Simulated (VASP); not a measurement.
Here is the system:

```xyz
2
Lattice="0.0000 1.7850 1.7850 1.7850 0.0000 1.7850 1.7850 1.7850 0.0000" Properties=species:S:1:pos:R:3 pbc="T T T"
B      0.0000     0.0000     0.0000
N      0.8925     0.8925     0.8925
```

Method: RPBE GGA, VASP's PBE PAW potentials (set 64) (plane waves; VASP 6.6.1). Numerical set-up: 520 eV cut-off, 12×12×12 Γ-centred mesh, Gaussian smearing of 0.050 eV, potentials B N.

**Question.** The job: BN (zinc blende), 2 atoms, RPBE, static run, 520 eV, 12×12×12 Γ-centred mesh. Roughly how much core time does it take on a busy server core?

**Answer.** About 10 core-seconds (one run on a shared machine, a rough figure). It had 72 irreducible k-points, 8 bands, up to 331 plane waves and 13 electronic steps.

The compound is BN in the zinc blende structure. This cell is one point of a volume scan, at 0.94 of the reference volume.
